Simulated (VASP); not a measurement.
# Li in VASP: single point with PBE

Aim: the single point of Li with PBE.

All numbers are computed with VASP 6.6.1; they aren't measurements. Logs are shortened: lines on timing, memory, paths and dates and some standing lists are left out, and cuts for length are marked.

### 1 The cell of the first run

The cell holds a slab with vacuum, 1 atom: a = 5.400 Å, b = 5.400 Å, c = 26.795 Å, α = 90.00°, β = 90.00°, γ = 60.00°.

### 2 Single point, PBE, collinear spin

The input, INCAR:

```
PREC = Accurate ; ENCUT = 520
EDIFF = 1E-6 ; ISMEAR = -1
SIGMA = 0.1 ; LREAL = False
LASPH = True ; NELM = 150
ALGO = Normal ; ISIF = 2
LWAVE = False ; LCHARG = False
ISPIN = 2 ; MAGMOM = 1
LORBIT = 11 ; LDIPOL = True
IDIPOL = 3 ; DIPOL = 0.5 0.5 0.655
GGA = PE ; NBANDS = 12
```

The input, KPOINTS:

```
Automatic mesh
0
Gamma
  7 7 1
```

The input, POSCAR:

```
Li
1.0
    5.4000000000      0.0000000000      0.0000000000
    2.7000000000      4.6765371804      0.0000000000
    0.0000000000      0.0000000000     26.7952827440
Li
1
Direct
    0.3333333333      0.3333333333      0.6550154722
```

Potentials or basis: VASP PAW PBE potentials, release 64 (Li_sv).

The run is started by

```console
$ cat potpaw_PBE.64/Li_sv/POTCAR > POTCAR
$ mpirun -np 1 vasp_std > vasp.out
```

OUTCAR:

```text
PREC = Accurate
   ENCUT = 520
   EDIFF = 1E-6
   ISMEAR = -1
   LREAL = False
   LASPH = True
   NELM = 150
   ISIF = 2
   ISPIN = 2
   LORBIT = 11
   GGA = PE

 ion  position               nearest neighbor table
   1  0.333  0.333  0.655-

  LATTYP: Found a hexagonal cell.
 ALAT       =     5.4000000000
 C/A-ratio  =     4.9620893971

  Lattice vectors:

 A1 = (  -2.7000000000,  -4.6765371804,   0.0000000000)
 A2 = (   5.4000000000,   0.0000000000,   0.0000000000)
 A3 = (   0.0000000000,   0.0000000000,  26.7952827440)

Analysis of symmetry for initial positions (statically):
=====================================================================
 Subroutine PRICEL returns:
 Original cell was already a primitive cell.

 Routine SETGRP: Setting up the symmetry group for a
 hexagonal supercell.

 Subroutine GETGRP returns: Found 24 space group operations
 (whereof  6 operations were pure point group operations)
 out of a pool of 24 trial point group operations.

The static configuration has the point symmetry C_3v.
 The point group associated with its full space group is D_6h.

Analysis of symmetry for dynamics (positions and initial velocities):
=====================================================================
 Subroutine PRICEL returns:
 Original cell was already a primitive cell.

 Routine SETGRP: Setting up the symmetry group for a
 hexagonal supercell.

 Subroutine GETGRP returns: Found 24 space group operations
 (whereof  6 operations were pure point group operations)
 out of a pool of 24 trial point group operations.

The dynamic configuration has the point symmetry C_3v.
 The point group associated with its full space group is D_6h.

Analysis of structural, dynamic, and magnetic symmetry:
=====================================================================
 Subroutine PRICEL returns:
 Original cell was already a primitive cell.

 Routine SETGRP: Setting up the symmetry group for a
 hexagonal supercell.

 Subroutine GETGRP returns: Found 24 space group operations
 (whereof  6 operations were pure point group operations)
 out of a pool of 24 trial point group operations.

The overall configuration has the point symmetry C_3v.
 The point group associated with its full space group is D_6h.

 Subroutine INISYM returns: Found 24 space group operations
 (whereof  6 operations are pure point group operations),
 and found     1 'primitive' translations

----------------------------------------------------------------------------------------

                                     Primitive cell

  volume of cell :     676.6693

[... 116 lines left out ...]
  free energy    TOTEN  =        -0.36849123 eV

  energy without entropy =       -0.35583941  energy(sigma->0) =       -0.36216532

 E-fermi :  -2.2680     XC(G=0):  -0.6710

 val. band max:       -2.5225519307   @ k =  -0.4286   0.2857   0.0000
 cond. band min:      -2.0608327791   @ k =  -0.4286   0.1429   0.0000
 fundamental gap:      0.4617191516
 Fermi energy:        -2.2680167465

 spin component 1

 k-point     1 :       0.0000    0.0000    0.0000
  band No.  band energies     occupation
      1     -51.7273      1.00000
      2      -3.8943      1.00000
      3      -1.7185      0.00409
      4      -0.1311      0.00000
      5       0.2283      0.00000
      6       0.3840      0.00000
      7       0.6648      0.00000
      8       0.6650      0.00000
      9       1.0457      0.00000
     10       1.2643      0.00000
     11       2.3281      0.00000
     12       2.6251      0.00000
[... 91 lines left out ...]
 k-point     8 :      -0.4286    0.2857    0.0000
  band No.  band energies     occupation
      1     -51.7273      1.00000
      2      -2.5226      0.92726
      3      -1.6594      0.00227
      4      -1.3099      0.00007
      5      -0.6162      0.00000
      6       1.0999      0.00000
      7       1.5218      0.00000
      8       1.6680      0.00000
      9       2.0096      0.00000
     10       2.0578      0.00000
     11       2.4333      0.00000
     12       2.4910      0.00000
 Fermi energy:        -2.2680167465

 spin component 2

 k-point     1 :       0.0000    0.0000    0.0000
  band No.  band energies     occupation
      1     -51.5261      1.00000
      2      -1.7475      0.00546
      3       0.0812      0.00000
      4       0.2340      0.00000
      5       0.6188      0.00000
      6       0.7416      0.00000
      7       1.5455      0.00000
      8       1.7242      0.00000
      9       2.5991      0.00000
     10       2.5997      0.00000
     11       2.8497      0.00000
     12       3.1885      0.00000
[... 91 lines left out ...]
 k-point     8 :      -0.4286    0.2857    0.0000
  band No.  band energies     occupation
      1     -51.5261      1.00000
      2      -0.4212      0.00000
      3       0.4429      0.00000
      4       0.8039      0.00000
      5       1.4058      0.00000
      6       1.9163      0.00000
      7       2.1365      0.00000
      8       2.4116      0.00000
      9       2.6901      0.00000
     10       2.8966      0.00000
     11       2.8973      0.00000
     12       2.9540      0.00000

------------------------ aborting loop because EDIFF is reached ----------------------------------------

 vacuum level on the upper side and lower side of the slab       (xc-potential included)        -0.021        -0.021

  FORCE on cell =-STRESS in cart. coord.  units (eV):
  Direction    XX          YY          ZZ          XY          YZ          ZX
  --------------------------------------------------------------------------------------
  -------------------------------------------------------------------------------------
  Total       -0.3490378     -0.3490378     -0.0137090      0.0000000     -0.0000000      0.0000000
  in kB       -0.8264309     -0.8264309     -0.0324594      0.0000000     -0.0000000      0.0000000
  external PRESSURE =      -0.5617738 kB  Pullay stress =       0.0000000 kB

 VOLUME and BASIS-vectors are now :
 -----------------------------------------------------------------------------
  energy-cutoff  :      520.00
  volume of cell :      676.67
      direct lattice vectors                 reciprocal lattice vectors
     5.400000000  0.000000000  0.000000000     0.185185185 -0.106916717  0.000000000
     2.700000000  4.676537180  0.000000000     0.000000000  0.213833433  0.000000000
     0.000000000  0.000000000 26.795282744     0.000000000  0.000000000  0.037320002

 POSITION                                       TOTAL-FORCE (eV/Angst)
 -----------------------------------------------------------------------------------
      2.70000      1.55885     17.55132         0.000000      0.000000      0.000000
 -----------------------------------------------------------------------------------
    total drift:                                0.000003      0.000002     -0.000000

  FREE ENERGIE OF THE ION-ELECTRON SYSTEM (eV)
  ---------------------------------------------------
  free  energy   TOTEN  =        -0.3684912304 eV

  energy  without entropy=       -0.3558394072  energy(sigma->0) =       -0.36216532

 vacuum level on the upper side and lower side of the slab         0.193         0.193

 total charge

# of ion       s       p       d       tot
------------------------------------------
    1        2.028   0.004   0.000   2.032

 magnetization (x)

# of ion       s       p       d       tot
------------------------------------------
    1        0.047   0.004   0.000   0.051
```

OSZICAR:

```text
N       E                     dE             d eps       ncg     rms          rms(c)
DAV:   1     0.733971525776E+01    0.73397E+01   -0.13131E+03   384   0.100E+02
DAV:   2     0.301788220518E+01   -0.43218E+01   -0.42702E+01   536   0.326E+01
[... 42 lines left out ...]
DAV:  45    -0.368501133125E+00    0.23086E-04   -0.10649E-06   408   0.814E-04    0.196E-03
DAV:  46    -0.368495539070E+00    0.55941E-05   -0.48913E-07   432   0.705E-04    0.138E-03
DAV:  47    -0.368496589510E+00   -0.10504E-05   -0.90923E-07   400   0.862E-04    0.109E-03
DAV:  48    -0.368492855146E+00    0.37344E-05   -0.68802E-07   412   0.730E-04    0.672E-04
DAV:  49    -0.368490256776E+00    0.25984E-05   -0.53801E-07   460   0.736E-04    0.259E-04
DAV:  50    -0.368491230405E+00   -0.97363E-06   -0.22083E-07   428   0.659E-04
   1 F= -.36849123E+00 E0= -.36216532E+00  d E =-.126518E-01  mag=     0.9994
```

stdout:

```text
POSCAR found type information on POSCAR Li
 POSCAR found :  1 types and       1 ions
 scaLAPACK will be used
 LDA part: xc-table for (Slater+PW92), standard interpolation
 POSCAR, INCAR and KPOINTS ok, starting setup
 FFT: planning ... GRIDC
 FFT: planning ... GRID_SOFT
 FFT: planning ... GRID
 WAVECAR not read
 entering main loop
```

Run time: 8.4 min. Hardware: 1 thread of Intel Xeon Platinum 8488C (Sapphire Rapids), shared host; peak memory 0.91 GiB.

Results:

```
Free energy                                           : -0.3685 eV
Band gap on the k mesh                                : 0.46 eV (least direct gap 0.48 eV)
Net moment                                            : 1.00 μB per cell
Site moments                                          : Li +0.05 μB
Valence electrons inside the program's atomic spheres : Li 2.03
```

Levels at points of the mesh, in eV from the valence-band top:
Spin up:
| k point | band 1 | band 2 | band 3 | band 4 | band 5 | band 6 |
| --- | --- | --- | --- | --- | --- | --- |
| (0.00, 0.00, 0.00) | -49.20 | -1.37 | 0.80 | 2.39 | 2.75 | 2.91 |
Spin down:
| k point | band 1 | band 2 | band 3 | band 4 |
| --- | --- | --- | --- | --- |
| (0.00, 0.00, 0.00) | -49.00 | 0.78 | 2.60 | 2.76 |

Caveat: the cutoff is under 1.25 times the usual one of these potentials, so pressure, stress and relaxed cells hold a basis-set (Pulay) error.
